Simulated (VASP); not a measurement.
# Ho2SeO2 (P-3m1) in VASP: single point with PBEsol+U

Aim: the single point of Ho2SeO2 with PBEsol+U.

Everything below comes from runs of VASP 6.6.1. Logs are shortened: lines on timing, memory, paths and dates and some standing lists are left out, and cuts for length are marked.

### Step 1. The crystal as given

Symmetry: P-3m1, No. 164, trigonal system. Conventional cell: a = 3.861 Å, b = 3.861 Å, c = 6.577 Å, α = 90.00°, β = 90.00°, γ = 120.00°. Ho (site symmetry 3m) has 4 O at 2.30 to 2.31 Å as nearest neighbours. O (site symmetry 3m) is surrounded by 4 Ho at 2.30 to 2.31 Å. Se (site symmetry -3m) has 6 Ho at 2.89 Å and 6 O at 3.30 Å as nearest neighbours.

The cell was built by a generator and needn't be a form met in nature.

### Step 2. Single point, PBEsol+U, collinear spin, typed start

Input file INCAR:

```
SYSTEM = Ho2SeO2
PREC = Accurate
ENCUT = 520
EDIFF = 1E-6
ISMEAR = 0
SIGMA = 0.05
LREAL = .False.
LASPH = .True.
NELM = 150
ALGO = Normal
ISIF = 2
LWAVE = .False.
LCHARG = .False.
ISPIN = 2
MAGMOM = 4 4 0 0 0
LORBIT = 11
LMAXMIX = 6
LDAU = .True.
LDAUTYPE = 2
LDAUL = 3 -1 -1
LDAUU = 2 0 0
LDAUJ = 0 0 0
LDAUPRINT = 1
GGA = PS
NBANDS = 42
```

Input file KPOINTS:

```
Automatic mesh
0
Gamma
  6 6 3
  0 0 0
```

Input file POSCAR:

```
Ho2SeO2
1.0
    3.8613601200      0.0000000000      0.0000000000
   -1.9306800600      3.3440359600      0.0000000000
    0.0000000000      0.0000000000      6.5768303400
Ho O Se
2 2 1
Direct
    0.3333333333      0.6666666667      0.2800000000
    0.6666666667      0.3333333333      0.7200000000
    0.3333333333      0.6666666667      0.6300000000
    0.6666666667      0.3333333333      0.3700000000
    0.0000000000      0.0000000000      0.0000000000
```

Potentials or basis: VASP PAW PBE potentials, release 64 (Ho, O, Se).

Run with:

```bash
> cat potpaw_PBE.64/Ho/POTCAR potpaw_PBE.64/O/POTCAR potpaw_PBE.64/Se/POTCAR > POTCAR
> mpirun -np 1 vasp_std > vasp.out
```

OUTCAR:

```text
SYSTEM = Ho2SeO2
   PREC = Accurate
   ENCUT = 520
   EDIFF = 1E-6
   ISMEAR = 0
   LREAL = .False.
   LASPH = .True.
   NELM = 150
   ISIF = 2
   ISPIN = 2
   LORBIT = 11
   GGA = PS

 ion  position               nearest neighbor table
   1  0.333  0.667  0.280-   3 2.30   4 2.31   4 2.31   4 2.31   5 2.89   5 2.89   5 2.89   2 3.65
                             2 3.65   2 3.65
   2  0.667  0.333  0.720-   4 2.30   3 2.31   3 2.31   3 2.31   5 2.89   5 2.89   5 2.89   1 3.65
                             1 3.65   1 3.65
   3  0.333  0.667  0.630-   1 2.30   2 2.31   2 2.31   2 2.31
   4  0.667  0.333  0.370-   2 2.30   1 2.31   1 2.31   1 2.31
   5  0.000  0.000  0.000-   1 2.89   2 2.89   2 2.89   1 2.89   2 2.89   1 2.89

  LATTYP: Found a hexagonal cell.
 ALAT       =     3.8613601200
 C/A-ratio  =     1.7032418981

  Lattice vectors:

 A1 = (   3.8613601200,   0.0000000000,   0.0000000000)
 A2 = (  -1.9306800600,   3.3440359600,   0.0000000000)
 A3 = (   0.0000000000,   0.0000000000,   6.5768303400)

Analysis of symmetry for initial positions (statically):
=====================================================================
 Subroutine PRICEL returns:
 Original cell was already a primitive cell.

 Routine SETGRP: Setting up the symmetry group for a
 hexagonal supercell.

 Subroutine GETGRP returns: Found 12 space group operations
 (whereof 12 operations were pure point group operations)
 out of a pool of 24 trial point group operations.

The static configuration has the point symmetry D_3d.

Analysis of symmetry for dynamics (positions and initial velocities):
=====================================================================
 Subroutine PRICEL returns:
 Original cell was already a primitive cell.

 Routine SETGRP: Setting up the symmetry group for a
 hexagonal supercell.

 Subroutine GETGRP returns: Found 12 space group operations
 (whereof 12 operations were pure point group operations)
 out of a pool of 24 trial point group operations.

The dynamic configuration has the point symmetry D_3d.

Analysis of structural, dynamic, and magnetic symmetry:
=====================================================================
 Subroutine PRICEL returns:
 Original cell was already a primitive cell.

 Routine SETGRP: Setting up the symmetry group for a
 hexagonal supercell.

 Subroutine GETGRP returns: Found 12 space group operations
 (whereof 12 operations were pure point group operations)
 out of a pool of 24 trial point group operations.

The overall configuration has the point symmetry D_3d.

 Subroutine INISYM returns: Found 12 space group operations
 (whereof 12 operations are pure point group operations),
[... 187 lines left out ...]
  0.0018  0.0000  0.0000  0.9974  0.0000  0.0000  0.0000
  0.0000 -0.0002  0.0000  0.0000  0.9952 -0.0000  0.0000
  0.0000  0.0000 -0.0002  0.0000 -0.0000  0.9950  0.0000
 -0.0000 -0.0000  0.0000  0.0000  0.0000  0.0000  0.9950

spin component  2

  0.0311 -0.0000  0.0000  0.0091  0.0000 -0.0000  0.0000
 -0.0000  0.1680  0.0000  0.0000 -0.3456  0.0000 -0.0000
  0.0000  0.0000  0.8461 -0.0000 -0.0000 -0.3456  0.0000
  0.0091  0.0000 -0.0000  0.0294 -0.0000  0.0000 -0.0000
  0.0000 -0.3456 -0.0000 -0.0000  0.8461 -0.0000  0.0000
 -0.0000  0.0000 -0.3456  0.0000 -0.0000  0.1680  0.0000
  0.0000 -0.0000  0.0000 -0.0000  0.0000  0.0000  0.9915

 occupancies and eigenvectors

  o =  0.0211  v =  0.0000  0.0000  0.0000  0.0000  0.0000  0.0000  0.0000 -0.6751  0.0000 -0.0000  0.7377  0.0000 -0.0000  0.0000      0.0000  0.0000  0.0000  0.0000  0.0000  0.0000  0.0000  0.0000  0.0000  0.0000  0.0000  0.0000  0.0000  0.0000
  o =  0.0229  v =  0.0000  0.0000  0.0000  0.0000  0.0000  0.0000  0.0000  0.0000  0.9220 -0.0000 -0.0000  0.3871 -0.0000 -0.0000      0.0000  0.0000  0.0000  0.0000  0.0000  0.0000  0.0000  0.0000  0.0000  0.0000  0.0000  0.0000  0.0000  0.0000
  o =  0.0229  v =  0.0000  0.0000  0.0000  0.0000  0.0000  0.0000  0.0000 -0.0000  0.0000  0.3871  0.0000  0.0000  0.9220 -0.0000      0.0000  0.0000  0.0000  0.0000  0.0000  0.0000  0.0000  0.0000  0.0000  0.0000  0.0000  0.0000  0.0000  0.0000
  o =  0.0394  v =  0.0000  0.0000  0.0000  0.0000  0.0000  0.0000  0.0000  0.7377 -0.0000  0.0000  0.6751 -0.0000  0.0000 -0.0000      0.0000  0.0000  0.0000  0.0000  0.0000  0.0000  0.0000  0.0000  0.0000  0.0000  0.0000  0.0000  0.0000  0.0000
  o =  0.9912  v =  0.0000  0.0000  0.0000  0.0000  0.0000  0.0000  0.0000  0.0000 -0.3871  0.0000  0.0000  0.9220 -0.0000 -0.0000      0.0000  0.0000  0.0000  0.0000  0.0000  0.0000  0.0000  0.0000  0.0000  0.0000  0.0000  0.0000  0.0000  0.0000
  o =  0.9912  v =  0.0000  0.0000  0.0000  0.0000  0.0000  0.0000  0.0000  0.0000  0.0000  0.9220 -0.0000 -0.0000 -0.3871  0.0000      0.0000  0.0000  0.0000  0.0000  0.0000  0.0000  0.0000  0.0000  0.0000  0.0000  0.0000  0.0000  0.0000  0.0000
  o =  0.9915  v =  0.0000  0.0000  0.0000  0.0000  0.0000  0.0000  0.0000  0.0000 -0.0000  0.0000 -0.0000  0.0000 -0.0000  1.0000      0.0000  0.0000  0.0000  0.0000  0.0000  0.0000  0.0000  0.0000  0.0000  0.0000  0.0000  0.0000  0.0000  0.0000
  o =  0.9949  v = -0.0000 -0.8748 -0.0000  0.0000 -0.4845 -0.0000  0.0000  0.0000  0.0000  0.0000  0.0000  0.0000  0.0000  0.0000      0.0000  0.0000  0.0000  0.0000  0.0000  0.0000  0.0000  0.0000  0.0000  0.0000  0.0000  0.0000  0.0000  0.0000
  o =  0.9949  v = -0.0000  0.0000 -0.4845  0.0000  0.0000 -0.8748 -0.0000  0.0000  0.0000  0.0000  0.0000  0.0000  0.0000  0.0000      0.0000  0.0000  0.0000  0.0000  0.0000  0.0000  0.0000  0.0000  0.0000  0.0000  0.0000  0.0000  0.0000  0.0000
  o =  0.9950  v = -0.0000 -0.0000 -0.0000  0.0000  0.0000 -0.0000 -1.0000  0.0000  0.0000  0.0000  0.0000  0.0000  0.0000  0.0000      0.0000  0.0000  0.0000  0.0000  0.0000  0.0000  0.0000  0.0000  0.0000  0.0000  0.0000  0.0000  0.0000  0.0000
  o =  0.9952  v =  0.7692  0.0000 -0.0000 -0.6390 -0.0000  0.0000 -0.0000  0.0000  0.0000  0.0000  0.0000  0.0000  0.0000  0.0000      0.0000  0.0000  0.0000  0.0000  0.0000  0.0000  0.0000  0.0000  0.0000  0.0000  0.0000  0.0000  0.0000  0.0000
  o =  0.9953  v =  0.0000  0.4845  0.0000 -0.0000 -0.8748 -0.0000 -0.0000  0.0000  0.0000  0.0000  0.0000  0.0000  0.0000  0.0000      0.0000  0.0000  0.0000  0.0000  0.0000  0.0000  0.0000  0.0000  0.0000  0.0000  0.0000  0.0000  0.0000  0.0000
  o =  0.9953  v = -0.0000  0.0000 -0.8748  0.0000 -0.0000  0.4845 -0.0000  0.0000  0.0000  0.0000  0.0000  0.0000  0.0000  0.0000      0.0000  0.0000  0.0000  0.0000  0.0000  0.0000  0.0000  0.0000  0.0000  0.0000  0.0000  0.0000  0.0000  0.0000
  o =  0.9988  v = -0.6390  0.0000 -0.0000 -0.7692 -0.0000 -0.0000 -0.0000  0.0000  0.0000  0.0000  0.0000  0.0000  0.0000  0.0000      0.0000  0.0000  0.0000  0.0000  0.0000  0.0000  0.0000  0.0000  0.0000  0.0000  0.0000  0.0000  0.0000  0.0000

 number of electron      59.9999999 magnetization       7.9997810

 Free energy of the ion-electron system (eV)
  ---------------------------------------------------
  ext. energy  EPLUGINS =         0.00000000
  ---------------------------------------------------
  free energy    TOTEN  =       -41.88353812 eV

  energy without entropy =      -41.88353812  energy(sigma->0) =      -41.88353812

 E-fermi :   3.0457     XC(G=0): -11.1191

 val. band max:        2.7123522699   @ k =   0.0000   0.0000   0.3333
 cond. band min:       3.6712103433   @ k =   0.0000   0.0000   0.0000
 fundamental gap:      0.9588580733
 Fermi energy:         3.0457164099

 spin component 1

 k-point     1 :       0.0000    0.0000    0.0000
  band No.  band energies     occupation
      1     -45.0782      1.00000
      2     -45.0569      1.00000
      3     -20.2439      1.00000
      4     -19.7651      1.00000
      5     -19.7651      1.00000
      6     -19.7081      1.00000
[... 754 lines left out ...]
     41       9.1806      0.00000
     42      10.1681      0.00000
 Fermi energy:         3.0457164099

 spin component 2

 k-point     1 :       0.0000    0.0000    0.0000
  band No.  band energies     occupation
      1     -43.3400      1.00000
      2     -43.3144      1.00000
      3     -19.1600      1.00000
      4     -18.5384      1.00000
      5     -18.5384      1.00000
      6     -18.4730      1.00000
[... 754 lines left out ...]
     41       9.6280      0.00000
     42      10.6535      0.00000

------------------------ aborting loop because EDIFF is reached ----------------------------------------

  FORCE on cell =-STRESS in cart. coord.  units (eV):
  Direction    XX          YY          ZZ          XY          YZ          ZX
  --------------------------------------------------------------------------------------
  -------------------------------------------------------------------------------------
  Total       -1.5875032     -1.5875032      0.3278928     -0.0000000      0.0000000     -0.0000000
  in kB      -29.9500330    -29.9500330      6.1860659     -0.0000000      0.0000000     -0.0000000
  external PRESSURE =     -17.9046667 kB  Pullay stress =       0.0000000 kB

 VOLUME and BASIS-vectors are now :
 -----------------------------------------------------------------------------
  energy-cutoff  :      520.00
  volume of cell :       84.92
      direct lattice vectors                 reciprocal lattice vectors
     3.861360120  0.000000000  0.000000000     0.258976104  0.149519923  0.000000000
    -1.930680060  3.344035960  0.000000000     0.000000000  0.299039846  0.000000000
     0.000000000  0.000000000  6.576830340     0.000000000  0.000000000  0.152048928

 POSITION                                       TOTAL-FORCE (eV/Angst)
 -----------------------------------------------------------------------------------
     -0.00000      2.22936      1.84151        -0.000000      0.000000      1.300537
      1.93068      1.11468      4.73532        -0.000000      0.000000     -1.300537
     -0.00000      2.22936      4.14340         0.000000      0.000000     -0.041672
      1.93068      1.11468      2.43343        -0.000000      0.000000      0.041672
      0.00000      0.00000      0.00000         0.000000      0.000000     -0.000000
 -----------------------------------------------------------------------------------
    total drift:                               -0.000000      0.000000     -0.000000

  FREE ENERGIE OF THE ION-ELECTRON SYSTEM (eV)
  ---------------------------------------------------
  free  energy   TOTEN  =       -41.8835381177 eV

  energy  without entropy=      -41.8835381177  energy(sigma->0) =      -41.88353812

 total charge

# of ion       s       p       d       f       tot
--------------------------------------------------
    1        2.063   5.763   0.510  10.040  18.376
    2        2.063   5.763   0.510  10.040  18.376
    3        1.553   3.443   0.000   0.000   4.996
    4        1.553   3.443   0.000   0.000   4.996
    5        1.434   2.539   0.015   0.000   3.988
--------------------------------------------------
tot          8.665  20.952   1.035  20.080  50.732

 magnetization (x)

# of ion       s       p       d       f       tot
--------------------------------------------------
    1        0.003  -0.028   0.022   3.888   3.886
    2        0.003  -0.028   0.022   3.888   3.886
    3       -0.000   0.018   0.000   0.000   0.018
    4       -0.000   0.018   0.000   0.000   0.018
    5       -0.000   0.022   0.001   0.000   0.022
--------------------------------------------------
tot          0.005   0.003   0.045   7.776   7.830
```

Run time: 17 min. Hardware: 1 thread of Intel Xeon 6975P-C (Granite Rapids), shared host; peak memory 0.32 GiB.

Results:

| Item | Value |
| --- | --- |
| Free energy | -41.8835 eV |
| Pressure | -1.8 GPa |
| Largest force | 1.301 eV/Å |
| Band gap on the k mesh | 0.96 eV, indirect (least direct gap 1.03 eV) |
| Net moment | 8.00 μB per cell |
| Site moments | Ho +3.89; O +0.02; Se +0.02 μB |
| Valence electrons inside the program's atomic spheres | Ho 18.38; O 5.00; Se 3.99 |

Forces in eV/Å, atoms in the order of the input:
```
Ho   0.000  0.000  1.301
Ho   0.000  0.000 -1.301
O    0.000  0.000 -0.042
O    0.000  0.000  0.042
Se   0.000  0.000  0.000
```

Eigenvalues of the final occupation matrices:
```
    site  spin  trace                         eigenvalues
site 1 f     1   6.97  0.99 0.99 0.99 1.00 1.00 1.00 1.00
site 1 f     2   3.08  0.02 0.02 0.02 0.04 0.99 0.99 0.99
site 2 f     1   6.97  0.99 0.99 0.99 1.00 1.00 1.00 1.00
site 2 f     2   3.08  0.02 0.02 0.02 0.04 0.99 0.99 0.99
```

Caveat: the magnetic or orbital state may not be the lowest; the PAW data sets were made with another functional, which shifts forces and pressure a little; spin-orbit coupling is left out, which moves the levels of the heavy elements; an odd mesh through Γ misses points on the zone boundary, where band edges often lie. The state reached can hang on the start; a lower one may exist.
